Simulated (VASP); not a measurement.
These are PBE GGA, VASP's PBE PAW potentials (set 64) (plane waves; VASP 6.6.1) values and carry that method's errors.

VASP ran on this input.

### KPOINTS
```
Automatic mesh
0
Gamma
8 8 8
0 0 0
```

INCAR:
```
SYSTEM = Li2Se
PREC = Accurate
ENCUT = 600
EDIFF = 1E-7
NELM = 100
ALGO = Normal
LREAL = .FALSE.
LASPH = .TRUE.
ISMEAR = 0
SIGMA = 0.05
GGA = PE
LMAXMIX = 4
LWAVE = .FALSE.
LCHARG = .FALSE.
ISIF = 2
```

**POSCAR**
```
Li2Se
1
    0.0000000000     3.0014893290     3.0014893290
    3.0164967756     0.0000000000     3.0014893290
    3.0164967756     3.0014893290     0.0000000000
Li Se
2 1
Direct
  0.2500000000   0.2500000000   0.2500000000
  0.7500000000   0.7500000000   0.7500000000
  0.0000000000   1.0000000000   0.0000000000
```

POTCAR, in this order: Li_sv Se (PBE.64 set). Program: vasp_std.

Output of the run:

### OSZICAR
```
       N       E                     dE             d eps       ncg     rms          rms(c)
DAV:   1     0.413077722750E+02    0.41308E+02   -0.62896E+03  1180   0.129E+03
DAV:   2    -0.489390252876E+01   -0.46202E+02   -0.44310E+02  1468   0.201E+02
DAV:   3    -0.110255647185E+02   -0.61317E+01   -0.61143E+01  2076   0.557E+01
DAV:   4    -0.113096444218E+02   -0.28408E+00   -0.28374E+00  1712   0.132E+01
DAV:   5    -0.113149811664E+02   -0.53367E-02   -0.53363E-02  1774   0.168E+00    0.274E+00
DAV:   6    -0.111377750152E+02    0.17721E+00   -0.32383E-01  1290   0.251E+00    0.171E+00
DAV:   7    -0.111239630164E+02    0.13812E-01   -0.15895E-01  1622   0.192E+00    0.729E-01
DAV:   8    -0.111318178064E+02   -0.78548E-02   -0.21416E-02  1458   0.102E+00    0.200E-01
DAV:   9    -0.111319225672E+02   -0.10476E-03   -0.14601E-03  1700   0.220E-01    0.974E-02
DAV:  10    -0.111322597947E+02   -0.33723E-03   -0.62788E-04  1278   0.154E-01    0.388E-02
DAV:  11    -0.111322614938E+02   -0.16990E-05   -0.31986E-05  1586   0.394E-02    0.630E-03
DAV:  12    -0.111322664070E+02   -0.49133E-05   -0.84391E-06  1326   0.196E-02    0.229E-03
DAV:  13    -0.111322662719E+02    0.13510E-06   -0.11912E-07  1764   0.315E-03    0.118E-03
DAV:  14    -0.111322661842E+02    0.87735E-07   -0.44106E-08  1220   0.157E-03
   1 F= -.11132266E+02 E0= -.11132266E+02  d E =-.196361E-11
```

**OUTCAR**
```
------------------------ aborting loop because EDIFF is reached ----------------------------------------
  FORCE on cell =-STRESS in cart. coord.  units (eV):
  Direction    XX          YY          ZZ          XY          YZ          ZX
  --------------------------------------------------------------------------------------
  Total       -0.1143662     -0.0307983     -0.0307983      0.0000000      0.0000000     -0.0000000
  in kB       -3.3713331     -0.9078841     -0.9078841      0.0000000      0.0000000     -0.0000000
  external PRESSURE =      -1.7290338 kB  Pullay stress =       0.0000000 kB
  volume of cell :       54.35
      direct lattice vectors                 reciprocal lattice vectors
     0.000000000  3.001489329  3.001489329    -0.165755191  0.166583967  0.166583967
     3.016496776  0.000000000  3.001489329     0.165755191 -0.166583967  0.166583967
     3.016496776  3.001489329  0.000000000     0.165755191  0.166583967 -0.166583967
 POSITION                                       TOTAL-FORCE (eV/Angst)
 -----------------------------------------------------------------------------------
      1.50825      1.50074      1.50074         0.000000      0.000000      0.000000
      4.52475      4.50223      4.50223        -0.000000     -0.000000     -0.000000
      0.00000      0.00000      0.00000         0.000000      0.000000      0.000000
 -----------------------------------------------------------------------------------
    total drift:                                0.000000      0.000000      0.000000
  FREE ENERGIE OF THE ION-ELECTRON SYSTEM (eV)
  ---------------------------------------------------
  free  energy   TOTEN  =       -11.1322661842 eV

  energy  without entropy=      -11.1322661842  energy(sigma->0) =      -11.13226618
```
(Selected blocks of OUTCAR.)

The compound is Li2Se in the antifluorite structure. This cell was strained or had an atom moved on purpose.
